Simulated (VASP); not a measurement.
**CaLa under changes of volume**

One of the cells (40.399 Å³/atom); the others are scaled copies at fixed shape and fractional positions:

```
CELL_PARAMETERS angstrom
4.32316 0.00000 0.00000
0.00000 4.32316 0.00000
0.00000 0.00000 4.32316
ATOMIC_POSITIONS crystal
Ca 0.00000 0.00000 0.00000
La 0.50000 0.50000 0.50000
```

The cell was built by a generator and needn't be a form met in nature.

| Quantity | Value |
| --- | --- |
| Program | VASP 6.6.1 |
| Functional | PBE |
| Potentials or basis | VASP PAW PBE potentials, release 64 (Ca_sv, La) |
| Cutoff | 520 eV |
| k mesh | 6 × 6 × 6 |
| Occupations | fermi-dirac, width 0.05 eV |
| Spin | no spin polarisation |

```tsv
volume (Å³/atom)	energy over the lowest point (meV/atom)	pressure (GPa)
37.231	8.68	1.5
38.023	2.94	0.9
38.815	0.00	0.4
40.399	?	?
41.192	5.81	-1.0
41.984	11.95	-1.4
```

Question: What does the run at 40.399 Å³/atom give?

Answer: Energy over the lowest point 1.64 meV/atom; pressure -0.6 GPa.

Worked out: A Birch-Murnaghan fit of order 3 (a polynomial in V^(-2/3)) to the other rows has its minimum at 39.32 Å³/atom with B0 = V·E''(V) = 24 GPa and B' = 3.4. It gives 1.64 meV/atom at 40.399 Å³/atom, against the run's 1.64, and -dE/dV = -0.6 GPa, against -0.6.

Energies are extrapolated to zero smearing.

Run times: 6 timed runs behind this (PBE equation of state; inputs of 2 atoms) took 22 to 35 s of wall time each (median 24 s), on one MPI rank of Intel Xeon Platinum 8259CL (Skylake/Cascade Lake). Launch command: `mpirun -np 1 vasp_std > vasp.out`. The hosts were shared, so the times are rough.
